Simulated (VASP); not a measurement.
All values below come from PBEsol GGA, VASP's PBE PAW potentials (set 64) (plane waves; VASP).

A VASP calculation is set up with these files.

INCAR:
```
# general
SYSTEM=BN
PREC  =Accurate
ENCUT =650   # plane-wave cut-off (eV)
LREAL =.FALSE.   # projection in real space or not
LASPH =.TRUE.   # aspherical one-centre terms

# electronic loop
EDIFF =1E-7
NELM  =100   # most electronic steps
ALGO  =Normal   # blocked Davidson

# smearing
ISMEAR=0
SIGMA =0.05   # width (eV)

# functional
GGA   =PS   # PBEsol

# ions
IBRION=6   # finite differences
NSW   =1   # most ionic steps
ISIF  =3
POTIM =0.015   # step
NFREE =2

# output
LWAVE =.FALSE.
LCHARG=.FALSE.
```

### POSCAR
```
BN
6.8664980
  0.1824565041  -0.3160239920   0.0000000000
  0.1824565041   0.3160239920   0.0000000000
  0.0000000000   0.0000000000   0.9999999617
B N
2 2
Cart
  0.1824565041   0.1053415414   0.2499999904
  0.1824565041  -0.1053415414   0.7499999712
  0.1824565041  -0.1053415414   0.2499999904
  0.1824565041   0.1053415414   0.7499999712
```

KPOINTS:
```
Automatic mesh
0
Gamma
11 11 4
0 0 0
```

POTCAR, in this order: B N (PBE.64 set). Program: vasp_std.

The run wrote:

OUTCAR:
```


   1 f  =   40.759748 THz   256.101052 2PiTHz 1359.598860 cm-1   168.568699 meV

   2 f  =   40.759741 THz   256.101006 2PiTHz 1359.598616 cm-1   168.568669 meV

   3 f  =   40.756428 THz   256.080192 2PiTHz 1359.488116 cm-1   168.554968 meV

   4 f  =   40.756421 THz   256.080146 2PiTHz 1359.487872 cm-1   168.554938 meV

   5 f  =   23.799868 THz   149.538980 2PiTHz  793.878138 cm-1    98.428300 meV

   6 f  =   22.503060 THz   141.390898 2PiTHz  750.621296 cm-1    93.065138 meV

   7 f  =    2.363783 THz    14.852084 2PiTHz   78.847298 cm-1     9.775815 meV

   8 f  =    1.175082 THz     7.383257 2PiTHz   39.196510 cm-1     4.859746 meV

   9 f  =    1.175082 THz     7.383255 2PiTHz   39.196503 cm-1     4.859745 meV

  10 f/i=    0.000333 THz     0.002095 2PiTHz    0.011124 cm-1     0.001379 meV

  11 f/i=    0.000333 THz     0.002095 2PiTHz    0.011124 cm-1     0.001379 meV

  12 f/i=    0.000672 THz     0.004220 2PiTHz    0.022404 cm-1     0.002778 meV

 ELASTIC MODULI CONTR FROM IONIC RELAXATION (kBar)
 Direction    XX          YY          ZZ          XY          YZ          ZX
 --------------------------------------------------------------------------------
 XX        -356.3367    356.3369     -0.0000     -0.0000      0.0000      0.0000
 YY         356.3369   -356.3370      0.0000      0.0000      0.0000      0.0000
 ZZ          -0.0000      0.0000     -0.0000      0.0000      0.0000      0.0000
 XY          -0.0000      0.0000      0.0000   -356.3369      0.0000      0.0000
 YZ           0.0000      0.0000      0.0000      0.0000      0.0000      0.0000
 ZX           0.0000      0.0000      0.0000      0.0000      0.0000      0.0000
 --------------------------------------------------------------------------------

 TOTAL ELASTIC MODULI (kBar)
 Direction    XX          YY          ZZ          XY          YZ          ZX
 --------------------------------------------------------------------------------
 XX        8489.9360   1981.0513     15.5743     -0.0000     -0.0000      0.0000
 YY        1981.0513   8489.9421     15.5743      0.0000      0.0000     -0.0000
 ZZ          15.5743     15.5743    141.3026      0.0000      0.0000      0.0000
 XY          -0.0000      0.0000      0.0000   3254.4438      0.0000     -0.0000
 YZ          -0.0000      0.0000      0.0000     -0.0000     36.8664      0.0000
 ZX          -0.0000      0.0000      0.0000     -0.0000      0.0000     36.8677
 --------------------------------------------------------------------------------
```
(Selected blocks of OUTCAR.)

Without a dispersion term in the relaxation, distances and binding between the weakly bound layers, chains or molecules are unreliable, and so is what depends on them.

The compound is BN in the hex structure. It was relaxed first.
